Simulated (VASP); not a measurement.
# MnF2 with PBE + U: from relaxation to properties, part 8 of 13

Aim: relax MnF2 with PBE + U, compute its properties on that cell and hold them against experiment. The start is a cell from a database of measured crystal structures.

VASP 6.6.1, plane waves and PAW; the level of theory is named at each step.

Still holding for the runs below: The magnetic order is the lowest of the few collinear ones that converged above; longer or canted patterns were not tried.

So far, gap on the k-mesh (eV): step 2 (magnetic order: ferromagnetic) 2.75; step 3 (magnetic order: antiferromagnetic within the cell) 3.86; step 6 (magnetic order: antiferromagnetic, q = (1/2, 1/2, 0)) 3.53; step 8 (full relaxation (PBE + U)) 3.87; step 9 (second relaxation) 3.87. The relaxed cell has a = 4.967, c = 3.353 Å (conventional setting).

### Step 10. Density, ELF and potential (PBE + U)

Level of this step: PBE, DFT+U (Mn d 5 eV), spin-polarised from an antiferromagnetic start; plane waves and PAW (Mn_pv, F) (VASP).

A single point on the relaxed cell gives a clean self-consistent state, with density, ELF and potential written out.

Contents of INCAR:

```
SYSTEM = MnF2
PREC = Accurate
ENCUT = 520
EDIFF = 1E-06
NELM = 100
ISMEAR = 0
SIGMA = 0.05
LREAL = .FALSE.
ALGO = Normal
GGA = PE
NBANDS = 36
ISPIN = 2
MAGMOM = 4.7 -4.7 -0.02 0.02 -0.02 0.02
LDAU = .TRUE.
LDAUTYPE = 2
LDAUL = 2 -1
LDAUU = 5 0
LDAUJ = 0 0
LDAUPRINT = 1
LASPH = .TRUE.
LMAXMIX = 4
LORBIT = 11
LWAVE = .FALSE.
LCHARG = .TRUE.
ISIF = 2
LELF = .TRUE.
LVHAR = .TRUE.
```

Contents of POSCAR:

```
MnF2
1.0
    4.9671837439      0.0000000000      0.0000000000
    0.0000000000      4.9671837439      0.0000000000
    0.0000000000      0.0000000000      3.3528814683
Mn F
2 4
Direct
    0.0000000000      0.0000000000      0.0000000000
    0.5000000000      0.5000000000      0.5000000000
    0.3049592447      0.3049592447      0.0000000000
    0.1950407553      0.8049592447      0.5000000000
    0.6950407553      0.6950407553      0.0000000000
    0.8049592447      0.1950407553      0.5000000000
```

Contents of KPOINTS:

```
Automatic mesh
0
Gamma
5 5 7
0 0 0
```

Potentials, in the order of the species: Mn_pv and F (PBE family, release 64).

The run is started by

```
$ mpirun -np 8 vasp_std
```

What it wrote:

```text
[banner, memory and clock lines left out]
running    8 mpi-ranks, on    1 nodes
 distrk:  each k-point on    8 cores,    1 groups
 distr:  one band on    1 cores,    8 groups

 POSCAR found type information on POSCAR MnF
 POSCAR found :  2 types and       6 ions
 [... a notice as in an earlier step ...]

 LDA part: xc-table for (Slater+PW92), standard interpolation
|                                                                             |
|           W    W    AA    RRRRR   N    N  II  N    N   GGGG   !!!           |
|           W    W   A  A   R    R  NN   N  II  NN   N  G    G  !!!           |
|           W    W  A    A  R    R  N N  N  II  N N  N  G       !!!           |
|           W WW W  AAAAAA  RRRRR   N  N N  II  N  N N  G  GGG   !            |
|           WW  WW  A    A  R   R   N   NN  II  N   NN  G    G                |
|           W    W  A    A  R    R  N    N  II  N    N   GGGG   !!!           |
|                                                                             |
|     The number of bands has been changed from the values supplied in        |
|     The orbitals not found in the WAVECAR file will be initialized with     |
|     random numbers, which is usually adequate. For correlated               |
|     calculations, however, you should redo the groundstate calculation.     |
|     I found NBANDS = 36. Now, NBANDS = 40.                                  |
|                                                                             |

 POSCAR, INCAR and KPOINTS ok, starting setup
 FFT: planning ... GRIDC
 FFT: planning ... GRID_SOFT
 FFT: planning ... GRID
 WAVECAR not read
 entering main loop
       N       E                     dE             d eps       ncg     rms          rms(c)
DAV:   1     0.674699598346E+03    0.67470E+03   -0.30088E+04  3928   0.151E+03
DAV:   2     0.217173993606E+02   -0.65298E+03   -0.61403E+03  4032   0.456E+02
DAV:   3    -0.366857763247E+02   -0.58403E+02   -0.57776E+02  4440   0.150E+02
DAV:   4    -0.376091088877E+02   -0.92333E+00   -0.92277E+00  4048   0.207E+01
DAV:   5    -0.376208164373E+02   -0.11708E-01   -0.11707E-01  4384   0.232E+00    0.197E+01
DAV:   6    -0.362582786703E+02    0.13625E+01   -0.16764E+01  4408   0.317E+01    0.150E+01
DAV:   7    -0.372120831776E+02   -0.95380E+00   -0.17987E+00  3928   0.138E+01    0.912E+00
DAV:   8    -0.362884003860E+02    0.92368E+00   -0.59520E-01  4824   0.938E+00    0.648E+00
DAV:   9    -0.375742537758E+02   -0.12859E+01   -0.14885E-01  4240   0.543E+00    0.804E-01
DAV:  10    -0.375850135121E+02   -0.10760E-01   -0.50369E-02  4064   0.143E+00    0.440E-01
DAV:  11    -0.375855658289E+02   -0.55232E-03   -0.10089E-03  4256   0.286E-01    0.313E-01
DAV:  12    -0.375851342723E+02    0.43156E-03   -0.23623E-03  4128   0.493E-01    0.210E-01
DAV:  13    -0.375854187970E+02   -0.28452E-03   -0.66128E-04  4208   0.160E-01    0.115E-01
DAV:  14    -0.375853812955E+02    0.37501E-04   -0.10269E-04  4048   0.118E-01    0.402E-02
DAV:  15    -0.375853815975E+02   -0.30198E-06   -0.42116E-05  3992   0.444E-02    0.126E-02
DAV:  16    -0.375853830236E+02   -0.14261E-05   -0.27952E-06  3928   0.208E-02    0.296E-03
DAV:  17    -0.375853832952E+02   -0.27155E-06   -0.70459E-07  2488   0.578E-03
   1 F= -.37585383E+02 E0= -.37585383E+02  d E =-.205586E-10  mag=     0.0000
```

Run time: 14 s. Hardware: 8 MPI ranks of AMD EPYC 9R45, shared host; peak memory 0.98 GiB.

OUTCAR, selected parts (step 10):

```text
   k-points           NKPTS =     24   k-points in BZ     NKDIM =     24   number of bands    NBANDS=     40

   ENCUT  =  520.0 eV  38.22 Ry    6.18 a.u.   9.24  9.24  6.23*2*pi/ulx,y,z

   NELECT =      54.0000    total number of electrons

atom =   1  type =  1  l = 2

 onsite density matrix

spin component  1

  0.9707  0.0000 -0.0167  0.0000 -0.0000
  0.0000  0.9659  0.0000 -0.0151  0.0000
 -0.0167  0.0000  0.9607  0.0000  0.0000
  0.0000 -0.0151  0.0000  0.9659  0.0000
 -0.0000  0.0000  0.0000  0.0000  0.9509

spin component  2

  0.0380  0.0000 -0.0211  0.0000  0.0000
  0.0000  0.0313  0.0000 -0.0186  0.0000
 -0.0211  0.0000  0.0262  0.0000  0.0000
  0.0000 -0.0186  0.0000  0.0313  0.0000
  0.0000  0.0000  0.0000  0.0000  0.0111

 occupancies and eigenvectors

  o =  0.0102  v =  0.0000  0.0000  0.0000  0.0000  0.0000 -0.6049  0.0000 -0.7963  0.0000  0.0000      0.0000  0.0000  0.0000  0.0000  0.0000  0.0000  0.0000  0.0000  0.0000  0.0000
  o =  0.0111  v =  0.0000  0.0000  0.0000  0.0000  0.0000 -0.0000 -0.0000 -0.0000 -0.0000 -1.0000      0.0000  0.0000  0.0000  0.0000  0.0000  0.0000  0.0000  0.0000  0.0000  0.0000
  o =  0.0126  v =  0.0000  0.0000  0.0000  0.0000  0.0000 -0.0000 -0.7071 -0.0000 -0.7071  0.0000      0.0000  0.0000  0.0000  0.0000  0.0000  0.0000  0.0000  0.0000  0.0000  0.0000
  o =  0.0499  v =  0.0000  0.0000  0.0000  0.0000  0.0000 -0.0000 -0.7071  0.0000  0.7071  0.0000      0.0000  0.0000  0.0000  0.0000  0.0000  0.0000  0.0000  0.0000  0.0000  0.0000
  o =  0.0540  v =  0.0000  0.0000  0.0000  0.0000  0.0000 -0.7963  0.0000  0.6049 -0.0000  0.0000      0.0000  0.0000  0.0000  0.0000  0.0000  0.0000  0.0000  0.0000  0.0000  0.0000
  o =  0.9483  v = -0.5979 -0.0000 -0.8016  0.0000  0.0000  0.0000  0.0000  0.0000  0.0000  0.0000      0.0000  0.0000  0.0000  0.0000  0.0000  0.0000  0.0000  0.0000  0.0000  0.0000
  o =  0.9508  v =  0.0000  0.7071 -0.0000  0.7071  0.0000  0.0000  0.0000  0.0000  0.0000  0.0000      0.0000  0.0000  0.0000  0.0000  0.0000  0.0000  0.0000  0.0000  0.0000  0.0000
  o =  0.9509  v = -0.0000  0.0000 -0.0000  0.0000 -1.0000  0.0000  0.0000  0.0000  0.0000  0.0000      0.0000  0.0000  0.0000  0.0000  0.0000  0.0000  0.0000  0.0000  0.0000  0.0000
  o =  0.9810  v =  0.0000  0.7071 -0.0000 -0.7071  0.0000  0.0000  0.0000  0.0000  0.0000  0.0000      0.0000  0.0000  0.0000  0.0000  0.0000  0.0000  0.0000  0.0000  0.0000  0.0000
  o =  0.9831  v = -0.8016  0.0000  0.5979  0.0000  0.0000  0.0000  0.0000  0.0000  0.0000  0.0000      0.0000  0.0000  0.0000  0.0000  0.0000  0.0000  0.0000  0.0000  0.0000  0.0000

atom =   2  type =  1  l = 2

 onsite density matrix

spin component  1

  0.0380  0.0000  0.0211  0.0000  0.0000
  0.0000  0.0313  0.0000  0.0186  0.0000
  0.0211  0.0000  0.0262  0.0000  0.0000
  0.0000  0.0186  0.0000  0.0313  0.0000
  0.0000  0.0000  0.0000  0.0000  0.0111

spin component  2

  0.9707  0.0000  0.0167  0.0000 -0.0000
  0.0000  0.9659  0.0000  0.0151  0.0000
  0.0167  0.0000  0.9607  0.0000 -0.0000
  0.0000  0.0151  0.0000  0.9659  0.0000
 -0.0000  0.0000 -0.0000  0.0000  0.9509

 occupancies and eigenvectors

  o =  0.0102  v = -0.6049  0.0000  0.7963 -0.0000 -0.0000  0.0000  0.0000  0.0000  0.0000  0.0000      0.0000  0.0000  0.0000  0.0000  0.0000  0.0000  0.0000  0.0000  0.0000  0.0000
  o =  0.0111  v =  0.0000 -0.0000 -0.0000  0.0000 -1.0000  0.0000  0.0000  0.0000  0.0000  0.0000      0.0000  0.0000  0.0000  0.0000  0.0000  0.0000  0.0000  0.0000  0.0000  0.0000
  o =  0.0126  v =  0.0000  0.7071 -0.0000 -0.7071 -0.0000  0.0000  0.0000  0.0000  0.0000  0.0000      0.0000  0.0000  0.0000  0.0000  0.0000  0.0000  0.0000  0.0000  0.0000  0.0000
  o =  0.0499  v =  0.0000  0.7071  0.0000  0.7071  0.0000  0.0000  0.0000  0.0000  0.0000  0.0000      0.0000  0.0000  0.0000  0.0000  0.0000  0.0000  0.0000  0.0000  0.0000  0.0000
  o =  0.0540  v = -0.7963  0.0000 -0.6049  0.0000 -0.0000  0.0000  0.0000  0.0000  0.0000  0.0000      0.0000  0.0000  0.0000  0.0000  0.0000  0.0000  0.0000  0.0000  0.0000  0.0000
  o =  0.9483  v =  0.0000  0.0000  0.0000  0.0000  0.0000 -0.5979 -0.0000  0.8016  0.0000  0.0000      0.0000  0.0000  0.0000  0.0000  0.0000  0.0000  0.0000  0.0000  0.0000  0.0000
  o =  0.9508  v =  0.0000  0.0000  0.0000  0.0000  0.0000 -0.0000  0.7071  0.0000 -0.7071 -0.0000      0.0000  0.0000  0.0000  0.0000  0.0000  0.0000  0.0000  0.0000  0.0000  0.0000
  o =  0.9509  v =  0.0000  0.0000  0.0000  0.0000  0.0000 -0.0000 -0.0000  0.0000  0.0000 -1.0000      0.0000  0.0000  0.0000  0.0000  0.0000  0.0000  0.0000  0.0000  0.0000  0.0000
  o =  0.9810  v =  0.0000  0.0000  0.0000  0.0000  0.0000  0.0000  0.7071  0.0000  0.7071  0.0000      0.0000  0.0000  0.0000  0.0000  0.0000  0.0000  0.0000  0.0000  0.0000  0.0000
  o =  0.9831  v =  0.0000  0.0000  0.0000  0.0000  0.0000 -0.8016  0.0000 -0.5979  0.0000  0.0000      0.0000  0.0000  0.0000  0.0000  0.0000  0.0000  0.0000  0.0000  0.0000  0.0000

 E-fermi :   0.7623

 spin component 1
 k-point     1 :       0.0000    0.0000    0.0000
  band No.  band energies     occupation
    ...
     23      -1.2657      1.00000
     24      -1.2159      1.00000
     25      -0.9121      1.00000
     26       0.0604      1.00000
     27       0.5221      1.00000
     28       4.4165      0.00000
     29       6.8601      0.00000
     30       7.4445      0.00000
     31       7.5403      0.00000
     32       8.1370      0.00000
    ...

 k-point     2 :       0.2000    0.0000    0.0000
  band No.  band energies     occupation
    ...
     23      -1.3352      1.00000
     24      -1.1891      1.00000
     25      -0.8590      1.00000
     26       0.1772      1.00000
     27       0.5326      1.00000
     28       4.8551      0.00000
     29       6.8792      0.00000
     30       7.4411      0.00000
     31       7.5301      0.00000
     32       8.0754      0.00000
    ...

  Total        0.0021129      0.0021129     -0.0472797      0.0000000      0.0000000      0.0000000
  in kB        0.0409219      0.0409219     -0.9156852      0.0000000      0.0000000      0.0000000
  external PRESSURE =      -0.2779472 kB  Pullay stress =       0.0000000 kB

 POSITION                                       TOTAL-FORCE (eV/Angst)
 -----------------------------------------------------------------------------------
      0.00000      0.00000      0.00000         0.000000      0.000000      0.000000
      2.48359      2.48359      1.67644         0.000000      0.000000      0.000000
      1.51479      1.51479      0.00000        -0.001767     -0.001767     -0.000000
      0.96880      3.99838      1.67644         0.001767     -0.001767     -0.000000
      3.45240      3.45240      0.00000         0.001767      0.001767      0.000000
      3.99838      0.96880      1.67644        -0.001767      0.001767      0.000000
 -----------------------------------------------------------------------------------
    total drift:                                0.000000      0.000000     -0.000000

  FREE ENERGIE OF THE ION-ELECTRON SYSTEM (eV)
  ---------------------------------------------------
  free  energy   TOTEN  =       -37.5853832952 eV

  energy  without entropy=      -37.5853832951  energy(sigma->0) =      -37.58538330

[... 5 parts as in an earlier step ...]

[... 14 further parts left out ...]
```

With spin, VASP writes an ELF for each channel.

This step gave:

| Property | Result |
| --- | --- |
| bands | 40 |
| free energy (TOTEN) | -37.59 eV |
| Fermi energy | 0.7623 eV |
| pressure | -0.02779 GPa |
| least direct gap on the k-mesh | 3.894 eV |

Valence electrons inside each PAW sphere by angular momentum. Sphere charges, by row:

```csv
atom,s (e),p (e),d (e),tot (e)
Mn1,0.154,6.132,4.934,11.22
Mn2,0.154,6.132,4.934,11.22
F3,1.733,4.37,0,6.102
F4,1.733,4.37,0,6.102
F5,1.733,4.37,0,6.102
F6,1.733,4.37,0,6.102
```

Spin density in the ab plane at fractional z = 0.000, with atoms of Mn and F within 0.2 Å of it.

Values in e/Å³, 14 rows by 14 columns, each cell a mean:
```
 5.0  2.3  0.5  0.1  0.0  0.0  0.0  0.0  0.0  0.0  0.0  0.2  1.0  3.7
 1.3  0.6  0.2  0.0  0.0  0.0  0.0  0.0  0.0  0.0  0.0  0.1  0.3  1.0
 0.2  0.1  0.1  0.0  0.0  0.0  0.0  0.0  0.0  0.0  0.0  0.0  0.1  0.2
 0.0  0.0  0.0  0.0  0.0  0.0  0.0  0.0  0.0  0.0  0.0  0.0  0.0  0.0
 0.0  0.0  0.0  0.0  0.0  0.0  0.0  0.0  0.0 -0.1  0.0  0.0  0.0  0.0
 0.0  0.0  0.0  0.0  0.0  0.0  0.0  0.0  0.0  0.0  0.0  0.0  0.0  0.0
 0.0  0.0  0.0  0.0  0.0  0.0  0.0  0.0  0.0  0.0  0.0  0.0  0.0  0.0
 0.0  0.0  0.0  0.0  0.0  0.0  0.0  0.0  0.0  0.0  0.0  0.0  0.0  0.0
 0.0  0.0  0.0  0.0  0.0  0.0  0.0  0.0  0.0  0.0  0.0  0.0  0.0  0.0
 0.0  0.0  0.0  0.0  0.0  0.0  0.0  0.0  0.0  0.0  0.0  0.0  0.0  0.0
 0.1  0.1  0.0  0.0  0.0  0.0  0.0  0.0  0.0  0.0  0.0  0.0  0.0  0.1
 0.6  0.3  0.1  0.0  0.0  0.0  0.0  0.0  0.0  0.0  0.0  0.1  0.2  0.5
 3.2  1.5  0.3  0.1  0.0  0.0  0.0  0.0  0.0  0.0  0.0  0.1  0.6  2.3
 6.8  3.2  0.6  0.1  0.0  0.0  0.0  0.0  0.0  0.0  0.0  0.2  1.3  5.0
```
Columns run along a (5.0 Å), rows up along b (5.0 Å). Atoms in or near the plane, at fractional coordinates: Mn at (0.00, 0.00), F at (0.30, 0.30), F at (0.70, 0.70).

Valence density in the ab plane at fractional z = 0.000, with atoms of Mn and F within 0.2 Å of it. It is the smooth field of the valence electrons, not physical close to the nuclei.

Ten steps, logarithmic in the rise over the least value, from '_' (0 e/Å³) to '@' (16 e/Å³), each cell a mean:
```
@@##==..____________..::**%%
**++::__________..::--::--**
::..__________..==****==::::
______________::**%%%%**--..
______________::**%%%%**::__
______________::==****==..__
______..........::::::..____
____::--++==::..____________
__..--**%%##==..____________
__..==%%@@%%++..____________
....--**%%**--..__________..
==--::--==--::__________::==
%%**--......__________..++##
@@%%==..______________::**@@
```
Columns run along a (5.0 Å), rows up along b (5.0 Å). Atoms in or near the plane, at fractional coordinates: Mn at (0.00, 0.00), F at (0.30, 0.30), F at (0.70, 0.70).

ELF of up spins in the ab plane at fractional z = 0.000, with atoms of Mn and F within 0.2 Å of it. It is the smooth field of the valence electrons, not physical close to the nuclei.

Ten even steps from '0' (0.01) to '9' (0.81), each cell a mean:
```
02200000121122
32100002676212
11000015999721
00000027988961
00000016988972
00000003899961
00245311367520
02689841012100
04899983000000
04996995000000
01699984000000
21269862000012
23114420000122
02200000000130
```
Columns run along a (5.0 Å), rows up along b (5.0 Å). Atoms in or near the plane, at fractional coordinates: Mn at (0.00, 0.00), F at (0.30, 0.30), F at (0.70, 0.70).

In this run the pressure is -0.03 GPa, small enough to go on.

(Part 8 of 13 ends here.)

[Lines on the potential files, build, host, timing and source positions are cut from VASP's logs without a mark.]

[Logs are printed without paths, hosts, clocks, repeated set-up lines and the standing remarks that a program may print on its own settings, such as how far it seeks lower states.]

[Hosts, paths, dates, database ids (printed as entryN), source tags and the programs' standing remarks are cut or masked in the printed files.]

[A measured line is paired with the nearest computed mode of its activity, which favours agreement.]

[In band tables of VASP the shares of atoms and orbitals are scaled to a sum of 1 inside the atoms' spheres.]
